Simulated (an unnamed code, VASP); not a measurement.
# LiMgF3: VASP beside the unnamed code, part 3 of 3

One calculation is typed for both programs; each brings its own data sets. How far apart do they land? The cell is generated by rule, not measured, and may not be a known phase. The cell is taken from a series of runs on this material, whose earlier steps may have relaxed, scaled, displaced or heated it; both programs get it as it stands.

VASP 6.6.1 and the unnamed code.

So far: The starting structure; the unnamed code: zone-centre phonons, PBEsol; VASP: zone-centre phonons, PBEsol.

### Step 3. VASP: zone-centre phonons, PBEsol (continued)

Level of this step: PBEsol; plane waves and PAW (Mg, Li_sv, F); invented cell (VASP).

Numbers of over 12 decimals in the logs are rounded to 6 here.

Parts of OUTCAR (step 3):

```text
ion  position               nearest neighbor table
   1  0.000  0.000  0.000-   3 2.53   4 2.53   5 2.53   3 2.53   5 2.53   3 2.53   4 2.53   3 2.53
                             4 2.53   5 2.53   5 2.53   4 2.53   2 3.10   2 3.10   2 3.10   2 3.10
   2  0.500  0.500  0.500-   3 1.79   4 1.79   5 1.79   4 1.79   5 1.79   3 1.79   1 3.10   1 3.10
                             1 3.10   1 3.10   1 3.10   1 3.10   1 3.10   1 3.10
   3  0.000  0.500  0.500-   2 1.79   2 1.79   1 2.53   1 2.53   1 2.53   1 2.53
   4  0.500  0.500  0.000-   2 1.79   2 1.79   1 2.53   1 2.53   1 2.53   1 2.53
   5  0.500  0.000  0.500-   2 1.79   2 1.79   1 2.53   1 2.53   1 2.53   1 2.53

  LATTYP: Found a simple cubic cell.
 ALAT       =     3.5809645263

 Subroutine GETGRP returns: Found 48 space group operations
 (whereof 48 operations were pure point group operations)

The static configuration has the point symmetry O_h .

 Found     35 irreducible k-points:

   k-points           NKPTS =     35   k-points in BZ     NKDIM =     35   number of bands    NBANDS=     19

   dimension x,y,z NGX =    32 NGY =   32 NGZ =   32
   dimension x,y,z NGXF=    64 NGYF=   64 NGZF=   64

   ENCUT  =  750.0 eV  55.12 Ry    7.42 a.u.   8.00  8.00  8.00*2*pi/ulx,y,z

   NELECT =      26.0000    total number of electrons

 k-points in reciprocal lattice and weights: Automatic mesh
   0.00000000  0.00000000  0.00000000       0.002
   0.12500000  0.00000000  0.00000000       0.012
   0.25000000  0.00000000  0.00000000       0.012
   0.37500000  0.00000000  0.00000000       0.012
   0.50000000  0.00000000  0.00000000       0.006
   0.12500000  0.12500000  0.00000000       0.023
   0.25000000  0.12500000  0.00000000       0.047
   0.37500000  0.12500000  0.00000000       0.047
   0.50000000  0.12500000  0.00000000       0.023
[...]
0.50000000  0.50000000  0.37500000       0.012
   0.50000000  0.50000000  0.50000000       0.002

 average (electrostatic) potential at core
       1 -39.4149       2 -58.1079       3 -75.7572       4 -75.7572       5 -75.7572

  Total       -0.0954858     -0.0954858     -0.0954858     -0.0000000      0.0000000     -0.0000000
[...]
2     0.00000    -1.13869     0.00000
    3    -0.00000    -0.00000    -1.04886
 ion    5
    1    -1.13869     0.00000     0.00000
    2    -0.00000    -1.04886     0.00000
    3    -0.00000     0.00000    -1.13869

 Eigenvectors and eigenvalues of the dynamical matrix
 ----------------------------------------------------

   1 f  =   21.121996 THz   132.713416 2PiTHz  704.553954 cm-1    87.353518 meV
             X         Y         Z           dx          dy          dz
      0.000000  0.000000  0.000000    -0.022164   -0.002493   -0.000000
      1.790482  1.790482  1.790482     0.809524    0.091072   -0.000000
      0.000000  1.790482  1.790482    -0.570551    0.006240    0.000000
      1.790482  1.790482  0.000000     0.055466    0.006240   -0.000000
      1.790482  0.000000  1.790482     0.055466   -0.064188   -0.000000

   2 f  =   21.121996 THz   132.713416 2PiTHz  704.553954 cm-1    87.353518 meV
             X         Y         Z           dx          dy          dz
      0.000000  0.000000  0.000000    -0.002493    0.022164    0.000000
      1.790482  1.790482  1.790482     0.091072   -0.809524    0.000000
      0.000000  1.790482  1.790482    -0.064188   -0.055466   -0.000000
      1.790482  1.790482  0.000000     0.006240   -0.055466    0.000000
      1.790482  0.000000  1.790482     0.006240    0.570551    0.000000

   3 f  =   21.121996 THz   132.713416 2PiTHz  704.553954 cm-1    87.353518 meV
             X         Y         Z           dx          dy          dz
      0.000000  0.000000  0.000000    -0.000000    0.000000    0.022304
      1.790482  1.790482  1.790482     0.000000   -0.000000   -0.814631
      0.000000  1.790482  1.790482    -0.000000    0.000000   -0.055816
      1.790482  1.790482  0.000000    -0.000000    0.000000    0.574151
      1.790482  0.000000  1.790482     0.000000   -0.000000   -0.055816

   4 f  =   11.673702 THz    73.348032 2PiTHz  389.392781 cm-1    48.278530 meV
             X         Y         Z           dx          dy          dz
      0.000000  0.000000  0.000000     0.154794   -0.122447    0.002512
      1.790482  1.790482  1.790482    -0.398479    0.315210   -0.006468
      0.000000  1.790482  1.790482    -0.515248   -0.228430    0.004687
      1.790482  1.790482  0.000000     0.288774   -0.228430   -0.008363
      1.790482  0.000000  1.790482     0.288774    0.407578    0.004687

   5 f  =   11.673702 THz    73.348032 2PiTHz  389.392781 cm-1    48.278530 meV
             X         Y         Z           dx          dy          dz
      0.000000  0.000000  0.000000     0.002117   -0.001374   -0.197369
      1.790482  1.790482  1.790482    -0.005449    0.003536    0.508078
      0.000000  1.790482  1.790482    -0.007046   -0.002562   -0.368198
      1.790482  1.790482  0.000000     0.003949   -0.002562    0.656962
      1.790482  0.000000  1.790482     0.003949    0.004572   -0.368198

   6 f  =   11.673702 THz    73.348032 2PiTHz  389.392781 cm-1    48.278530 meV
             X         Y         Z           dx          dy          dz
      0.000000  0.000000  0.000000     0.122455    0.154808    0.000236
      1.790482  1.790482  1.790482    -0.315230   -0.398516   -0.000608
      0.000000  1.790482  1.790482    -0.407603    0.288800    0.000440
      1.790482  1.790482  0.000000     0.228444    0.288800   -0.000786
      1.790482  0.000000  1.790482     0.228444   -0.515295    0.000440

   7 f/i=    0.074792 THz     0.469934 2PiTHz    2.494805 cm-1     0.309316 meV
             X         Y         Z           dx          dy          dz
      0.000000  0.000000  0.000000    -0.169757   -0.375791   -0.322078
      1.790482  1.790482  1.790482    -0.090111   -0.199479   -0.170967
      0.000000  1.790482  1.790482    -0.150628   -0.334389   -0.286593
      1.790482  1.790482  0.000000    -0.151054   -0.334389   -0.285785
      1.790482  0.000000  1.790482    -0.151054   -0.333447   -0.286593

   8 f/i=    0.074792 THz     0.469934 2PiTHz    2.494805 cm-1     0.309316 meV
             X         Y         Z           dx          dy          dz
      0.000000  0.000000  0.000000     0.142926    0.288768   -0.412258
      1.790482  1.790482  1.790482     0.075868    0.153285   -0.218836
      0.000000  1.790482  1.790482     0.126821    0.256953   -0.366838
      1.790482  1.790482  0.000000     0.127179    0.256953   -0.365804
      1.790482  0.000000  1.790482     0.127179    0.256229   -0.366838

   9 f/i=    0.074792 THz     0.469934 2PiTHz    2.494805 cm-1     0.309316 meV
             X         Y         Z           dx          dy          dz
      0.000000  0.000000  0.000000     0.473841   -0.221731    0.008963
      1.790482  1.790482  1.790482     0.251526   -0.117700    0.004758
      0.000000  1.790482  1.790482     0.420448   -0.197303    0.007976
      1.790482  1.790482  0.000000     0.421637   -0.197303    0.007953
      1.790482  0.000000  1.790482     0.421637   -0.196746    0.007976

  10 f/i=    3.166844 THz    19.897866 2PiTHz  105.634538 cm-1    13.097008 meV
             X         Y         Z           dx          dy          dz
      0.000000  0.000000  0.000000    -0.000000    0.000000   -0.000000
      1.790482  1.790482  1.790482    -0.000000    0.000000   -0.000000
      0.000000  1.790482  1.790482    -0.000000    0.059917   -0.008570
      1.790482  1.790482  0.000000    -0.704512   -0.059917   -0.000000
      1.790482  0.000000  1.790482     0.704512    0.000000    0.008570

  11 f/i=    3.166844 THz    19.897866 2PiTHz  105.634538 cm-1    13.097008 meV
             X         Y         Z           dx          dy          dz
      0.000000  0.000000  0.000000    -0.000000    0.000000   -0.000000
      1.790482  1.790482  1.790482    -0.000000   -0.000000   -0.000000
      0.000000  1.790482  1.790482    -0.000000    0.000633   -0.707054
      1.790482  1.790482  0.000000     0.008654   -0.000633   -0.000000
      1.790482  0.000000  1.790482    -0.008654    0.000000    0.707054

  12 f/i=    3.166844 THz    19.897866 2PiTHz  105.634538 cm-1    13.097008 meV
             X         Y         Z           dx          dy          dz
      0.000000  0.000000  0.000000     0.000000    0.000000    0.000000
      1.790482  1.790482  1.790482     0.000000    0.000000   -0.000000
      0.000000  1.790482  1.790482     0.000000    0.704563    0.001364
      1.790482  1.790482  0.000000     0.059905   -0.704563    0.000000
      1.790482  0.000000  1.790482    -0.059905    0.000000   -0.001364

  13 f/i=    6.836523 THz    42.955140 2PiTHz  228.041858 cm-1    28.273574 meV
             X         Y         Z           dx          dy          dz
      0.000000  0.000000  0.000000    -0.501238   -0.659914    0.006670
      1.790482  1.790482  1.790482     0.019604    0.025810   -0.000261
      0.000000  1.790482  1.790482     0.091992    0.302726   -0.003060
      1.790482  1.790482  0.000000     0.229936    0.302726   -0.001224
      1.790482  0.000000  1.790482     0.229936    0.121113   -0.003060

  14 f/i=    6.836523 THz    42.955140 2PiTHz  228.041858 cm-1    28.273574 meV
             X         Y         Z           dx          dy          dz
      0.000000  0.000000  0.000000    -0.004006   -0.005333   -0.828690
      1.790482  1.790482  1.790482     0.000157    0.000209    0.032410
      0.000000  1.790482  1.790482     0.000735    0.002446    0.380150
      1.790482  1.790482  0.000000     0.001838    0.002446    0.152089
      1.790482  0.000000  1.790482     0.001838    0.000979    0.380150

  15 f/i=    6.836523 THz    42.955140 2PiTHz  228.041858 cm-1    28.273574 meV
             X         Y         Z           dx          dy          dz
      0.000000  0.000000  0.000000     0.659936   -0.501254    0.000036
      1.790482  1.790482  1.790482    -0.025810    0.019604   -0.000001
      0.000000  1.790482  1.790482    -0.121117    0.229943   -0.000016
      1.790482  1.790482  0.000000    -0.302736    0.229943   -0.000007
      1.790482  0.000000  1.790482    -0.302736    0.091995   -0.000016

 MACROSCOPIC STATIC DIELECTRIC TENSOR IONIC CONTRIBUTION
 ------------------------------------------------------
           0.394369    -0.000000     0.000000
          -0.000000     0.394369    -0.000000
           0.000000    -0.000000     0.394369
 ------------------------------------------------------

 ELASTIC MODULI CONTR FROM IONIC RELAXATION (kBar)
 Direction    XX          YY          ZZ          XY          YZ          ZX
 --------------------------------------------------------------------------------
 XX           0.0000      0.0000      0.0000      0.0000      0.0000      0.0000
 YY           0.0000      0.0000      0.0000      0.0000      0.0000      0.0000
 ZZ           0.0000      0.0000      0.0000      0.0000      0.0000      0.0000
 XY           0.0000      0.0000      0.0000      0.0000      0.0000      0.0000
 YZ           0.0000      0.0000      0.0000      0.0000      0.0000      0.0000
 ZX           0.0000      0.0000      0.0000      0.0000      0.0000      0.0000
 --------------------------------------------------------------------------------

 PIEZOELECTRIC TENSOR IONIC CONTR  for field in x, y, z        (C/m^2)
          XX          YY          ZZ          XY          YZ          ZX
  --------------------------------------------------------------------------------
  x     0.00000     0.00000     0.00000     0.00000     0.00000     0.00000
  y     0.00000     0.00000     0.00000     0.00000     0.00000     0.00000
  z     0.00000     0.00000     0.00000     0.00000     0.00000     0.00000
```

With imaginary modes the cell is no minimum, so the ionic parts of its dielectric, piezoelectric and elastic tensors have no meaning.

### Step 4. Side by side

Known differences besides the potentials themselves: fixed occupations in the unnamed code, narrow Gaussian smearing in VASP; VASP's response is taken on the typed mesh, the unnamed code refines its own for the field response alone; the data sets hold 34 valence electrons in the unnamed code (on its default PAW (the set named soft_2) files) and 26 in VASP; the cutoff is 420 eV in the unnamed code and 750 eV in VASP; the unnamed code makes its cores anew for this functional, VASP keeps those of its PBE data sets. Total energies have different zeros and are not compared.

Both answers:

| quantity | unnamed code | VASP | difference |
| --- | --- | --- | --- |
| ε∞ xx | 2.43 | 2.40 | +1.45 % |
| ε∞ yy | 2.43 | 2.40 | +1.45 % |
| ε∞ zz | 2.43 | 2.40 | +1.45 % |
| Born charge of Mg1 (mean of the diagonal) (e) | 2.42 | 2.40 | +0.02 |
| Born charge of Li2 (mean of the diagonal) (e) | 0.94 | 0.92 | +0.01 |
| Born charge of F3 (mean of the diagonal) (e) | -1.12 | -1.11 | -0.01 |
| optical mode 1 to 3 (imaginary, printed as negative) (cm⁻¹) | -227.6 | -228.0 | +0.4 |
| optical mode 4 to 6 (imaginary, printed as negative) (cm⁻¹) | -102.0 | -105.6 | +3.7 |
| optical mode 7 to 9 (cm⁻¹) | 387.5 | 389.4 | -0.49 % |
| optical mode 10 to 12 (cm⁻¹) | 682.8 | 704.6 | -3.09 % |

Modes are paired by rising frequency, not by their patterns, so a pair may set unlike modes beside each other; they are those without the splitting of longitudinal modes.

### Step 5. Summary of results

* r.m.s. difference of the optical zone-centre modes, each program's sorted by frequency (zone-centre phonons, PBEsol): 11 cm⁻¹
* difference in optical mode 10 to 12 (zone-centre phonons, PBEsol): -3.1 %

What this shows: The r.m.s. difference of the optical zone-centre modes, each program's sorted by frequency is 11 cm⁻¹ (zone-centre phonons, PBEsol). The data sets hold unlike numbers of valence electrons (34 in the unnamed code and 26 in VASP), so part of the differences may come from the potentials. Among the rows given in per cent, the largest difference of the zone-centre phonons, PBEsol pair is in optical mode 10 to 12, -3.1 %. How closely two codes agree says nothing of how well the functional describes the real material.

What the underlying runs cost (PBEsol, LiMgF3, 5 atoms, k-mesh 8×8×8), on shared hosts:

| program | run | cutoff | hardware | wall time |
| --- | --- | --- | --- | --- |
| VASP | DFPT phonons and dielectric response | 750 eV | 2 MPI ranks of Intel Xeon 6975P-C (Granite Rapids) | not given |
| unnamed code | DFPT phonons and Raman tensors | 420 eV | 4 threads of Arm Neoverse N1 | 2.4 min |

[Lines on the potential files, build, host, timing and source positions are cut from VASP's logs without a mark.]

[Logs are printed without paths, hosts, clocks, repeated set-up lines and the standing remarks that a program may print on its own settings, such as how far it seeks lower states.]

[Hosts, paths, dates, database ids (printed as entryN), source tags and the programs' standing remarks are cut or masked in the printed files.]

[VASP runs that did not converge can be left out without a line of their own.]
